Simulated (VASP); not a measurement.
The system is Tb3YPb.

```
CELL_PARAMETERS angstrom
3.08905 1.78346 4.93889
-3.08905 1.78346 4.93889
0.00000 -3.56693 4.93889
ATOMIC_POSITIONS crystal
Tb 0.50000 0.50000 0.00000
Tb 0.00000 0.50000 0.50000
Tb 0.50000 0.00000 0.50000
Y 0.00000 0.00000 0.00000
Pb 0.50000 0.50000 0.50000
```

The cell was generated, and may not be a known phase.

* Program: VASP 6.6.1
* Task: relaxation of cell and atoms
* Functional: PBE
* Potentials or basis: VASP PAW PBE potentials, release 64 (Tb_3, Y_sv, Pb_d), 4f in core
* Cutoff: 500 eV
* k mesh: 3 × 3 × 3
* Occupations: gaussian, width 0.2 eV
* Spin: no spin polarisation

At the start: pressure 9.9 GPa; volume 32.65 Å³/atom.

**Question.** How do energy, volume and symmetry change on relaxing?

**Answer.** Over 9 steps the energy falls by 322.8 meV/atom and the volume is 39.83 Å³/atom (+22.0 %); space group R-3m (No. 166, to 0.1 Å) before and after.

The path:
| step | energy change (eV) | largest force (eV/Å) | pressure (GPa) | volume (Å³) |
| --- | --- | --- | --- | --- |
| 1 | 0.0000 | 0.0000 | 9.91 | 163.26 |
| 2 | -1.4025 | 0.0000 | -1.77 | 215.11 |
| 3 | -1.4393 | 0.0000 | -0.57 | 206.20 |
| 4 | -1.4393 | 0.0000 | -0.71 | 207.12 |
| 5 | -1.5218 | 0.0000 | -0.48 | 203.70 |
| 6 | -1.5924 | 0.0000 | 0.05 | 198.41 |
| 7 | -1.5510 | 0.0000 | 2.02 | 186.88 |
| 8 | -1.6050 | 0.0000 | 0.64 | 194.13 |
| 9 | -1.6140 | 0.0000 | -0.26 | 199.14 |

Final structure:
```
CELL_PARAMETERS angstrom
3.57633 2.06480 4.49467
-3.57633 2.06480 4.49467
0.00000 -4.12959 4.49467
ATOMIC_POSITIONS crystal
Tb 0.50000 0.50000 0.00000
Tb 0.00000 0.50000 0.50000
Tb 0.50000 0.00000 0.50000
Y 0.00000 0.00000 0.00000
Pb 0.50000 0.50000 0.50000
```

Caveat: the k points lie up to 0.37 Å⁻¹ apart in the final cell, too coarse for converged energies and pressures of a metal; the volume moved by over 15 % at a fixed basis, so the end points are rough.

Time and hardware: the PBE cell relaxation behind this (5 atoms in its input) took 3.2 min of wall time on one MPI rank of Intel Xeon 6975P-C (Granite Rapids). Launch command: `mpirun -np 1 vasp_std > vasp.out`. The host was shared with other jobs.
